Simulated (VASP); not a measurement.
OSZICAR of a VASP run on Yb (fcc):

File OSZICAR:
```
       N       E                     dE             d eps       ncg     rms          rms(c)
DAV:   1     0.549443149473E+01    0.54944E+01   -0.44734E+03   776   0.880E+02
DAV:   2     0.967229267769E+00   -0.45272E+01   -0.45290E+01   904   0.522E+01
DAV:   3     0.934757071460E+00   -0.32472E-01   -0.32879E-01  1048   0.501E+00
DAV:   4     0.934675491634E+00   -0.81580E-04   -0.81580E-04  1040   0.191E-01
DAV:   5     0.934675396578E+00   -0.95056E-07   -0.95056E-07   992   0.494E-03    0.811E+00
DAV:   6     0.923857159102E+00   -0.10818E-01   -0.12683E-03   984   0.290E-01    0.486E+00
DAV:   7     0.917622742955E+00   -0.62344E-02   -0.28723E-03   928   0.471E-01    0.570E-02
DAV:   8     0.917570808104E+00   -0.51935E-04   -0.67826E-05   816   0.749E-02    0.138E-02
DAV:   9     0.917564132048E+00   -0.66761E-05   -0.87997E-06   944   0.263E-02    0.333E-03
DAV:  10     0.917564656073E+00    0.52403E-06   -0.21357E-06   792   0.119E-02    0.256E-03
DAV:  11     0.917564635728E+00   -0.20345E-07   -0.61396E-08   752   0.232E-03
   1 F= 0.91756464E+00 E0= 0.91756464E+00  d E =0.000000E+00
```

### Question
Which electronic solver shows in the log?

### Answer
It is blocked Davidson (ALGO = Normal, or the opening steps of other solvers). The INCAR had ALGO = Normal.

### Question
Can the final energy be trusted as converged?

### Answer
The run converged. It stopped with EDIFF = 1E-7, NELM = 100 (optB86b-vdW, plane waves, VASP's PBE PAW potentials (set 64)). The filled 4f shell of divalent Yb is frozen in the core of the potential, so the 4f levels are missing from the bands. A filled shell carries no magnetic moment.

The compound is Yb in the fcc structure. It was relaxed first, which changed the volume by -9 %.
